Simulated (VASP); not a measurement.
Method: PBE GGA with D3 dispersion (Becke-Johnson damping), VASP's PBE PAW potentials (set 64) (plane waves; VASP 6.6.1).

VASP ran on this input.

KPOINTS:
```
kpoints
0
gamma
5 5 1
```

**INCAR**
```
SYSTEM = MoS2 on Ir
PREC = Normal
ENCUT = 350
EDIFF = 1E-6
NELM = 100
ALGO = Normal
LREAL = Auto
LASPH = .TRUE.
ISMEAR = 1
SIGMA = 0.1
GGA = PE
IVDW = 12
LMAXMIX = 6
LWAVE = .FALSE.
LCHARG = .FALSE.
NELMIN = 4
LDIPOL = .TRUE.
IDIPOL = 3
DIPOL = 0.5 0.5 0.5
SYMPREC = 1E-4
LVHAR = .TRUE.
LORBIT = 11
```

File POSCAR:
```
MoS2 on Ir
1
    5.4732800000     0.0000000000     0.0000000000
   -2.7366400000     4.7400000000     0.0000000000
    0.0000000000     0.0000000000    27.7244750000
Ir Mo S
16 3 6
Direct
  0.9955440514   0.9991202628   0.2835084492
  0.3333330000   0.1666670000   0.3593039883
  0.1745293880   0.3368650920   0.4385690346
  0.0016068241   0.0168525389   0.5181554663
  0.0000000000   0.5000000000   0.2848144376
  0.3361340031   0.6739152601   0.3616130045
  0.1631349080   0.8376632961   0.4385690346
  0.0000000000   0.5000000000   0.5140295933
  0.5008797372   0.9964237887   0.2835084492
  0.8377802570   0.1638659969   0.3616130045
  0.6623367039   0.3254706120   0.4385690346
  0.4831474611   0.9847542852   0.5181554663
  0.5035762113   0.5044559486   0.2835084492
  0.8260847399   0.6622197430   0.3616130045
  0.6666670000   0.8333330000   0.4417243661
  0.5152457148   0.4983931759   0.5181554663
  0.6659319166   0.1655107811   0.6551495423
  0.9995788645   0.8340680834   0.6551495423
  0.3344892189   0.5004211355   0.6551495423
  0.6590543340   0.4998299922   0.7136470263
  0.6578688998   0.4995898800   0.5953153483
  0.0001700078   0.1592243417   0.7136470263
  0.0004101200   0.1582790198   0.5953153483
  0.3407756583   0.8409456660   0.7136470263
  0.3417209802   0.8421311002   0.5953153483
```

POTCAR, in this order: Ir Mo S (PBE.64 set). Program: vasp_std. Read from the step before: WAVECAR.

The resulting files:

File OSZICAR:
```
       N       E                     dE             d eps       ncg     rms          rms(c)
DAV:   1    -0.199551562608E+03   -0.19955E+03   -0.34748E-04  1944   0.777E-02    0.777E-02
DAV:   2    -0.199563682407E+03   -0.12120E-01   -0.29516E-02  2264   0.959E-01    0.978E-01
DAV:   3    -0.199551449884E+03    0.12233E-01   -0.25451E-02  2272   0.926E-01    0.546E-02
DAV:   4    -0.199551477718E+03   -0.27834E-04   -0.43434E-04  1888   0.870E-02    0.268E-02
DAV:   5    -0.199551476052E+03    0.16661E-05   -0.64224E-05  1832   0.419E-02    0.146E-02
DAV:   6    -0.199551473925E+03    0.21264E-05   -0.23323E-05  1616   0.291E-02    0.996E-03
DAV:   7    -0.199551472586E+03    0.13397E-05   -0.57507E-06  1072   0.167E-02    0.365E-03
DAV:   8    -0.199551472567E+03    0.18154E-07   -0.99875E-07   776   0.579E-03
   1 F= -.21320557E+03 E0= -.21320683E+03  d E =0.376172E-02
```

**OUTCAR**
```
------------------------ aborting loop because EDIFF is reached ----------------------------------------
 Edisp (eV)  -13.65410
  FORCE on cell =-STRESS in cart. coord.  units (eV):
  Direction    XX          YY          ZZ          XY          YZ          ZX
  --------------------------------------------------------------------------------------
  Total     -15.07197   -15.07197     9.42184     0.00000     0.00000    -0.00000
  in kB     -33.57308   -33.57309    20.98733     0.00000     0.00000    -0.00000
  external pressure =      -15.39 kB  Pullay stress =        0.00 kB
  volume of cell :      719.27
      direct lattice vectors                 reciprocal lattice vectors
     5.473280000  0.000000000  0.000000000     0.182705800  0.105485232  0.000000000
    -2.736640000  4.740000000  0.000000000     0.000000000  0.210970464  0.000000000
     0.000000000  0.000000000 27.724475000     0.000000000  0.000000000  0.036069213
 POSITION                                       TOTAL-FORCE (eV/Angst)
 -----------------------------------------------------------------------------------
      2.71466      4.73583      7.86012         0.233872      0.039210     -0.490800
      1.36832      0.79000      9.96151        -0.000000     -0.000000      0.684205
      0.03337      1.59674     12.15910        -0.073116      0.253116     -0.129249
     -0.03732      0.07988     14.36559         0.122024     -0.186147     -0.031907
     -1.36832      2.37000      7.89633        -0.000000     -0.000000     -0.578501
     -0.00451      3.19436     10.02553         0.079809     -0.351672     -0.003347
     -1.39950      3.97052     12.15910        -0.182647     -0.189879     -0.129249
     -1.36832      2.37000     14.25120        -0.000000     -0.000000      0.667241
      0.01460      4.72305      7.86012        -0.150893      0.182934     -0.490800
      4.13696      0.77672     10.02553        -0.344461      0.106720     -0.003347
      2.73446      1.54273     12.15910         0.255763     -0.063238     -0.129249
     -0.05052      4.66774     14.36559         0.100196      0.198749     -0.031907
      1.37570      2.39112      7.86012        -0.082979     -0.222144     -0.490800
      2.70914      3.13892     10.02553         0.264653      0.244952     -0.003347
      1.36832      3.95000     12.24658        -0.000000     -0.000000     -1.455321
      1.45616      2.36238     14.36559        -0.222220     -0.012602     -0.031907
      3.19189      0.78452     18.16368         0.208607      0.392841      0.089139
      3.18843      3.95348     18.16368         0.235906     -0.377080      0.089139
      0.46128      2.37200     18.16368        -0.444514     -0.015761      0.089139
      2.23933      2.36919     19.78549         0.429681      0.013879     -1.006290
      2.23350      2.36806     16.50481         0.296887     -0.007858      1.799913
     -0.43481      0.75472     19.78549        -0.226860      0.365176     -1.006290
     -0.43091      0.75024     16.50481        -0.141638      0.261041      1.799913
     -0.43620      3.98608     19.78549        -0.202821     -0.379054     -1.006290
     -0.43428      3.99170     16.50481        -0.155249     -0.253183      1.799913
 -----------------------------------------------------------------------------------
    total drift:                                0.000007      0.000009      0.045760
  FREE ENERGIE OF THE ION-ELECTRON SYSTEM (eV)
  ---------------------------------------------------
  free  energy   TOTEN  =      -213.2055729444 eV

  energy  without entropy=     -213.2093346656  energy(sigma->0) =     -213.20682685

 total charge

# of ion       s       p       d       tot
------------------------------------------
    1        0.669   0.577   6.928   8.174
    2        0.680   0.758   6.975   8.412
    3        0.679   0.753   6.979   8.411
    4        0.670   0.703   7.057   8.430
    5        0.667   0.581   6.921   8.169
    6        0.675   0.751   6.973   8.398
    7        0.679   0.753   6.979   8.411
    8        0.658   0.611   7.061   8.330
    9        0.669   0.577   6.928   8.174
   10        0.675   0.751   6.973   8.398
   11        0.679   0.753   6.979   8.411
   12        0.670   0.703   7.057   8.430
   13        0.669   0.577   6.928   8.174
   14        0.675   0.751   6.973   8.398
   15        0.679   0.749   6.981   8.409
   16        0.670   0.703   7.057   8.430
   17        0.392   0.548   4.370   5.309
   18        0.392   0.548   4.370   5.309
   19        0.392   0.548   4.370   5.309
   20        1.366   2.306   0.000   3.672
   21        1.344   2.323   0.000   3.666
   22        1.366   2.306   0.000   3.672
   23        1.344   2.323   0.000   3.666
   24        1.366   2.306   0.000   3.672
   25        1.344   2.323   0.000   3.666
--------------------------------------------------
tot         20.067  26.580 124.854 171.502
```
(Selected blocks of OUTCAR.)

This is a single-point run: the electronic loop converged, but the atoms and cell were held fixed and are not relaxed at this level, as the large forces show.

The cell is a stack of two materials on one in-plane lattice.
